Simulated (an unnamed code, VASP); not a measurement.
## One calculation of W2N, two programs

```
W N
1.0
     2.76320    0.00000    0.00000
    -1.38160    2.39300    0.00000
     0.00000    0.00000   30.00000
W N
2 1
Cartesian
  0.0000 1.5953 16.4616
  1.3816 0.7977 13.5384
  0.0000 0.0000 15.0000
```

The cell was built by a generator and needn't be a form met in nature.

Alike in both runs: functional PBE; dispersion D3(BJ); k mesh 15 × 15 × 1; occupations gaussian, width 0.1 eV; no spin polarisation.

The unnamed code relaxed the structure, and its values are those at the end. VASP's run is a single point on that final structure, the one shown.

|  | VASP | unnamed code |
| --- | --- | --- |
| version | VASP 6.6.1 | unnamed code |
| potentials or method | VASP PAW PBE potentials, release 64 (W_sv, N) | scalar-relativistic, plane waves, PAW |
| plane-wave cutoff (eV) | 520 | 420 |
| valence electrons in the cell | 33 | 33 |

The unnamed code gave:

```
gap on the k mesh at the Fermi level (eV)  : none
rms of the force components (eV/Å)         : 0.000
work function, face that differs most (eV) : 5.30
```

Question: What did VASP give for the same quantities?

Answer: gap on the k mesh at the Fermi level (eV): none; rms of the force components (eV/Å): 0.044; work function, face that differs most (eV): 5.30.

A gap of «none» marks a metal or a gap that the smearing closes.

The runs have no spin-orbit coupling, so splittings on W are missing.
